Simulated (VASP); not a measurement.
# Cs3AsI6 (R-3) in VASP: single point with PBEsol

Aim: the single point of Cs3AsI6 with PBEsol.

Program: VASP 6.6.1. These are calculated values, not measurements. Logs are shortened: lines on timing, memory, paths and dates and some standing lists are left out, and cuts for length are marked.

**1. The cell of the first run**

It takes space group R-3 (No. 148, trigonal). Conventional cell: a = 9.246 Å, b = 9.246 Å, c = 19.957 Å, α = 90.00°, β = 90.00°, γ = 120.00°. Within 5.0 Å of Cs (site symmetry 3) lie 9 I at 3.83 to 4.82 Å and 1 As at 4.75 Å. Cs (site symmetry -3) has 6 I at 3.68 Å within 4.8 Å. Within 3.8 Å of As (site symmetry -3) lie 6 I at 2.85 Å. I (site symmetry 1) has 1 As at 2.85 Å and 1 Cs at 3.68 Å within 3.8 Å.

**2. Single point, PBEsol**

Contents of INCAR:

```
SYSTEM = Cs3AsI6
PREC     = Accurate       ! precision mode
ENCUT    = 500            ! plane-wave cutoff, eV
EDIFF    = 1E-6           ! SCF threshold, eV
ISMEAR   = -1             ! smearing method
SIGMA    = 0.03           ! smearing width, eV
LREAL    = .FALSE.        ! projectors in reciprocal space
LASPH    = .TRUE.         ! aspherical terms in the spheres
NELM     = 120            ! most SCF steps
ALGO     = Normal         ! electronic algorithm
ISIF     = 2              ! what is computed and relaxed
LWAVE    = .FALSE.        ! write WAVECAR
LCHARG   = .TRUE.         ! write CHGCAR
GGA      = PS             ! functional
LELF     = .TRUE.         ! ELF
LVHAR    = .TRUE.       
NBANDS   = 48             ! bands
GGA_COMPAT= .FALSE.
```

Contents of KPOINTS:

```
Automatic mesh
0
G
  4 4 4
  0 0 0
```

Contents of POSCAR:

```
Cs3AsI6
1.0
    4.6232018574      2.6692068383      6.6522286194
   -4.6232018574      2.6692068383      6.6522286194
    0.0000000000     -5.3384136724      6.6522286211
Cs As I
3 1 6
Direct
    0.7622196550      0.7622196550      0.7622196550
    0.5000000000      0.5000000000      0.5000000000
    0.2377803450      0.2377803450      0.2377803450
    0.0000000000      0.0000000000      0.0000000000
    0.1901680957      0.6910713436      0.8722993196
    0.8722993196      0.1901680957      0.6910713436
    0.6910713436      0.8722993196      0.1901680957
    0.3089286564      0.1277006804      0.8098319043
    0.1277006804      0.8098319043      0.3089286564
    0.8098319043      0.3089286564      0.1277006804
```

Potentials or basis: VASP PAW PBE potentials, release 64 (Cs_sv, As, I).

On the command line:

```bash
$ cat potpaw_PBE.64/Cs_sv/POTCAR potpaw_PBE.64/As/POTCAR potpaw_PBE.64/I/POTCAR > POTCAR
$ mpirun -np 1 vasp_std > vasp.out
```

OUTCAR:

```text
SYSTEM = Cs3AsI6
   PREC = Accurate
   ENCUT = 500
   EDIFF = 1E-6
   ISMEAR = -1
   LREAL = .FALSE.
   LASPH = .TRUE.
   NELM = 120
   ISIF = 2
   GGA = PS

 ion  position               nearest neighbor table
   1  0.762  0.762  0.762-
   2  0.500  0.500  0.500-
   3  0.238  0.238  0.238-
   4  0.000  0.000  0.000-   5 2.85  10 2.85   8 2.85   7 2.85   9 2.85   6 2.85
   5  0.190  0.691  0.872-   4 2.85
   6  0.872  0.190  0.691-   4 2.85
   7  0.691  0.872  0.190-   4 2.85
   8  0.309  0.128  0.810-   4 2.85
   9  0.128  0.810  0.309-   4 2.85
  10  0.810  0.309  0.128-   4 2.85

  LATTYP: Found a trigonal (rhomboedric) cell.
 ALAT       =     8.5294083127
 COS(alpha) =     0.4124052628

  Lattice vectors:

 A1 = (   4.6232018574,   2.6692068383,   6.6522286194)
 A2 = (  -4.6232018574,   2.6692068383,   6.6522286194)
 A3 = (   0.0000000000,  -5.3384136724,   6.6522286211)

Analysis of symmetry for initial positions (statically):
=====================================================================
 Subroutine PRICEL returns:
 Original cell was already a primitive cell.

 Routine SETGRP: Setting up the symmetry group for a
 trigonal (rhombohedral) supercell.

 Subroutine GETGRP returns: Found  6 space group operations
 (whereof  6 operations were pure point group operations)
 out of a pool of 12 trial point group operations.

The static configuration has the point symmetry S_6 .

Analysis of symmetry for dynamics (positions and initial velocities):
=====================================================================
 Subroutine PRICEL returns:
 Original cell was already a primitive cell.

 Routine SETGRP: Setting up the symmetry group for a
 trigonal (rhombohedral) supercell.

 Subroutine GETGRP returns: Found  6 space group operations
 (whereof  6 operations were pure point group operations)
 out of a pool of 12 trial point group operations.

The dynamic configuration has the point symmetry S_6 .

 Subroutine INISYM returns: Found  6 space group operations
 (whereof  6 operations are pure point group operations),
 and found     1 'primitive' translations

----------------------------------------------------------------------------------------

                                     Primitive cell

  volume of cell :     492.5423

  direct lattice vectors                    reciprocal lattice vectors
     4.623201857  2.669206838  6.652228619     0.108150156  0.062440521  0.050108520
    -4.623201857  2.669206838  6.652228619    -0.108150156  0.062440521  0.050108520
     0.000000000 -5.338413672  6.652228621     0.000000000 -0.124881043  0.050108520

  length of vectors
     8.529408313  8.529408313  8.529408313     0.134559053  0.134559053  0.134559053

  position of ions in fractional coordinates (direct lattice)
     0.762219655  0.762219655  0.762219655
     0.500000000  0.500000000  0.500000000
     0.237780345  0.237780345  0.237780345
     0.000000000  0.000000000  0.000000000
     0.190168096  0.691071344  0.872299320
     0.872299320  0.190168096  0.691071344
     0.691071344  0.872299320  0.190168096
     0.308928656  0.127700680  0.809831904
     0.127700680  0.809831904  0.308928656
     0.809831904  0.308928656  0.127700680

  ion indices of the primitive-cell ions
   primitive index   ion index
                 1           1
                 2           2
                 3           3
                 4           4
                 5           5
                 6           6
                 7           7
                 8           8
                 9           9
                10          10

----------------------------------------------------------------------------------------

 KPOINTS: Automatic mesh

Automatic generation of k-mesh.
 Grid dimensions read from file:
 generate k-points for:    4    4    4

 Generating k-lattice:

  Cartesian coordinates                     Fractional coordinates (reciprocal lattice)
     0.027037539  0.015610130  0.012527130     0.250000000  0.000000000  0.000000000
    -0.027037539  0.015610130  0.012527130     0.000000000  0.250000000  0.000000000
     0.000000000 -0.031220261  0.012527130     0.000000000  0.000000000  0.250000000

  Length of vectors
     0.033639763  0.033639763  0.033639763

  Shift w.r.t. Gamma in fractional coordinates (k-lattice)
     0.000000000  0.000000000  0.000000000

 Subroutine IBZKPT returns following result:
 ===========================================

 Found     14 irreducible k-points:

 Following reciprocal coordinates:
            Coordinates               Weight
  0.000000  0.000000  0.000000      1.000000
  0.250000  0.000000 -0.000000      6.000000
  0.500000  0.000000 -0.000000      3.000000
  0.250000  0.250000 -0.000000      6.000000
  0.500000  0.250000  0.000000      6.000000
  0.500000  0.000000 -0.250000      6.000000
 -0.250000  0.250000  0.000000      6.000000
  0.500000  0.500000 -0.000000      3.000000
  0.250000  0.250000  0.250000      2.000000
  0.500000  0.250000  0.250000      6.000000
 -0.250000  0.250000  0.250000      6.000000
  0.500000  0.500000  0.250000      6.000000
 -0.250000  0.500000  0.250000      6.000000
  0.500000  0.500000  0.500000      1.000000
   k-points           NKPTS =     14   k-points in BZ     NKDIM =     14   number of bands    NBANDS=     48
   number of dos      NEDOS =    301   number of ions     NIONS =     10
   total plane-waves  NPLWV = 262144
   dimension x,y,z NGX =    64 NGY =   64 NGZ =   64
   dimension x,y,z NGXF=   128 NGYF=  128 NGZF=  128
   ions per type =               3   1   6
   NGX,Y,Z   is equivalent  to a cutoff of  12.47, 12.47, 12.47 a.u.
   NGXF,Y,Z  is equivalent  to a cutoff of  24.95, 24.95, 24.95 a.u.
 SYSTEM =  Cs3AsI6
   PREC   = accura    normal or accurate (medium, high low for compatibility)
   ISTART =      0    job   : 0-new  1-cont  2-samecut
   ICHARG =      2    charge: 1-file 2-atom 10-const
   ISPIN  =      1    spin polarized calculation?
   LNONCOLLINEAR =      F non collinear calculations
   LSORBIT =      F    spin-orbit coupling
   LASPH  =      T    aspherical Exc in radial PAW
   ENCUT  =  500.0 eV  36.75 Ry    6.06 a.u.  15.55 15.55 15.55*2*pi/ulx,y,z
   NELM   =    120;   NELMIN=  2; NELMDL= -5     # of ELM steps
   EDIFF  = 0.1E-05   stopping-criterion for ELM
   LREAL  =      F    real-space projection
   EDIFFG = 0.1E-04   stopping-criterion for IOM
   NSW    =      0    number of steps for IOM
   IBRION =     -1    ionic relax: 0-MD 1-quasi-New 2-CG
   NFREE  =      0    steps in history (QN), initial steepest desc. (CG)
   ISIF   =      2    stress and relaxation
   ISYM   =      2    0-nonsym 1-usesym 2-fastsym
   POTIM  = 0.5000    time-step for ionic-motion
   TEBEG  =    0.0;   TEEND  =   0.0 temperature during run
   PSTRESS=    0.0 pullay stress
   NELECT =      74.0000    total number of electrons
   NUPDOWN=      -1.0000    fix difference up-down
   EMIN   =  10.00;   EMAX   =-10.00  energy-range for DOS
   EFERMI =   0.00;   METHOD = LEGACY
   ISMEAR =    -1;   SIGMA  =   0.03  broadening in eV -4-tet -1-fermi 0-gaus
   EFERMI_NEDOS =   21; number of points for ismear=-14 and -15
   IALGO  =     38    algorithm
   IMIX   =      4    mixing-type and parameters
     AMIX     =   0.40;   BMIX     =  1.00
     AMIX_MAG =   1.60;   BMIX_MAG =  1.00
  volume/ion in A,a.u.               =      49.25       332.38
  Fermi-wavevector in a.u.,A,eV,Ry     =   0.870304  1.644636 10.305444  0.757429
  Thomas-Fermi vector in A             =   1.989250
   LORBIT       =      0    0 simple, 1 ext, 2 COOP (PROOUT), +10 PAW based schemes
   GGA     = PS    functional components
   LHFCALC =     F    Hartree Fock is set to
   AEXX    =    0.0000 exact exchange contribution
   IVDW    =     0    specifies the selected vdW correction
   LEPSILON=     F    determine dielectric tensor
   LRPA    =     F    only Hartree local field effects (RPA)
 non-spin polarized calculation
  energy-cutoff  :      500.00
  volume of cell :      492.54
 maximum number of plane-waves:     12539
 NGX is ok and might be reduce to    64
   NGX = 31   NGY = 31   NGZ = 31

 number of electron      73.9999996 magnetization

 Free energy of the ion-electron system (eV)
  ---------------------------------------------------
  ext. energy  EPLUGINS =         0.00000000
  ---------------------------------------------------
  free energy    TOTEN  =       -28.30934990 eV

  energy without entropy =      -28.30934990  energy(sigma->0) =      -28.30934990

 E-fermi :   1.1147     XC(G=0):  -7.4429

 val. band max:        0.4491408918   @ k =   0.5000   0.5000   0.5000
 cond. band min:       3.0072041886   @ k =   0.5000   0.0000  -0.0000
 fundamental gap:      2.5580632968
 Fermi energy:         1.1147230517

 k-point     1 :       0.0000    0.0000    0.0000
  band No.  band energies     occupation
      1     -19.8991      2.00000
      2     -19.7803      2.00000
      3     -19.7785      2.00000
      4     -11.7839      2.00000
      5     -10.6368      2.00000
      6     -10.6368      2.00000
[... 40 lines left out ...]
     47       5.9636      0.00000
     48       5.9924      0.00000

 k-point     2 :       0.2500    0.0000   -0.0000
  band No.  band energies     occupation
      1     -19.8990      2.00000
      2     -19.7801      2.00000
      3     -19.7788      2.00000
      4     -11.7838      2.00000
      5     -10.6417      2.00000
      6     -10.6174      2.00000
[... 40 lines left out ...]
     47       6.2498      0.00000
     48       6.4813      0.00000

 k-point     3 :       0.5000    0.0000   -0.0000
  band No.  band energies     occupation
      1     -19.8990      2.00000
      2     -19.7797      2.00000
      3     -19.7792      2.00000
      4     -11.7838      2.00000
      5     -10.6512      2.00000
      6     -10.5997      2.00000
[... 40 lines left out ...]
     47       6.4380      0.00000
     48       6.6100      0.00000

 k-point     4 :       0.2500    0.2500   -0.0000
  band No.  band energies     occupation
      1     -19.8990      2.00000
      2     -19.7801      2.00000
      3     -19.7788      2.00000
      4     -11.7781      2.00000
      5     -10.6494      2.00000
      6     -10.6161      2.00000
[... 448 lines left out ...]
     47       6.4348      0.00000
     48       6.6214      0.00000

 k-point    13 :      -0.2500    0.5000    0.2500
  band No.  band energies     occupation
      1     -19.8989      2.00000
      2     -19.7797      2.00000
      3     -19.7792      2.00000
      4     -11.7701      2.00000
      5     -10.6647      2.00000
      6     -10.6308      2.00000
[... 40 lines left out ...]
     47       6.5576      0.00000
     48       6.6365      0.00000

 k-point    14 :       0.5000    0.5000    0.5000
  band No.  band energies     occupation
      1     -19.8989      2.00000
      2     -19.7802      2.00000
      3     -19.7787      2.00000
      4     -11.7607      2.00000
      5     -10.6505      2.00000
      6     -10.6199      2.00000
[... 40 lines left out ...]
     47       6.3939      0.00000
     48       6.8351      0.00000

------------------------ aborting loop because EDIFF is reached ----------------------------------------

  FORCE on cell =-STRESS in cart. coord.  units (eV):
  Direction    XX          YY          ZZ          XY          YZ          ZX
  --------------------------------------------------------------------------------------
  -------------------------------------------------------------------------------------
  Total        0.0885116      0.0885116      0.1464925     -0.0000002      0.0000000      0.0000000
  in kB        0.2879170      0.2879170      0.4765215     -0.0000005      0.0000000      0.0000000
  external PRESSURE =       0.3507851 kB  Pullay stress =       0.0000000 kB

 VOLUME and BASIS-vectors are now :
 -----------------------------------------------------------------------------
  energy-cutoff  :      500.00
  volume of cell :      492.54
      direct lattice vectors                 reciprocal lattice vectors
     4.623201857  2.669206838  6.652228619     0.108150156  0.062440521  0.050108520
    -4.623201857  2.669206838  6.652228619    -0.108150156  0.062440521  0.050108520
     0.000000000 -5.338413672  6.652228621     0.000000000 -0.124881043  0.050108520

 POSITION                                       TOTAL-FORCE (eV/Angst)
 -----------------------------------------------------------------------------------
      0.00000      0.00000     15.21138         0.000000     -0.000000     -0.007765
      0.00000      0.00000      9.97834         0.000000     -0.000000      0.000000
      0.00000      0.00000      4.74531         0.000000      0.000000      0.007765
      0.00000      0.00000      0.00000         0.000000     -0.000000      0.000000
     -2.31578     -2.30448     11.66494         0.007352      0.000709     -0.005089
      3.15363     -0.85328     11.66494        -0.004290      0.006012     -0.005089
     -0.83785      3.15776     11.66494        -0.003062     -0.006721     -0.005089
      0.83785     -3.15776      8.29175         0.003062      0.006721      0.005089
     -3.15363      0.85328      8.29175         0.004290     -0.006012      0.005089
      2.31578      2.30448      8.29175        -0.007352     -0.000709      0.005089
 -----------------------------------------------------------------------------------
    total drift:                                0.000000      0.000000      0.000000

  FREE ENERGIE OF THE ION-ELECTRON SYSTEM (eV)
  ---------------------------------------------------
  free  energy   TOTEN  =       -28.3093499047 eV

  energy  without entropy=      -28.3093499047  energy(sigma->0) =      -28.30934990
```

Wall time 13 min (1 thread of AMD EPYC 7R13, shared host); peak memory 0.71 GiB.

What came out:

- Free energy: -28.3093 eV
- Pressure: 0.0 GPa
- Largest force: 0.009 eV/Å
- Band gap on the k mesh: 2.56 eV, indirect (least direct gap 2.57 eV)

Forces in eV/Å, atoms in the order of the input:
```
Cs   0.000  0.000 -0.008
Cs   0.000  0.000  0.000
Cs   0.000  0.000  0.008
As   0.000  0.000  0.000
I    0.007  0.001 -0.005
I   -0.004  0.006 -0.005
I   -0.003 -0.007 -0.005
I    0.003  0.007  0.005
I    0.004 -0.006  0.005
I   -0.007 -0.001  0.005
```

Levels at points of the mesh, in eV from the valence-band top:
```tsv
k point	band 35	band 36	band 37	band 38	band 39	band 40
(0.00, 0.00, 0.00)	-0.20	-0.20	-0.15	2.88	2.88	3.03
(0.50, 0.00, 0.00)	-0.15	-0.06	-0.02	2.56	2.73	2.91
(0.50, 0.50, 0.00)	-0.23	-0.21	-0.04	2.90	3.06	3.19
(0.50, 0.50, 0.50)	-0.13	-0.13	0.00	2.66	2.93	2.93
```

Caveat: the PAW data sets were made with another functional, which shifts forces and pressure a little; spin-orbit coupling is left out, which moves the levels of the heavy elements.
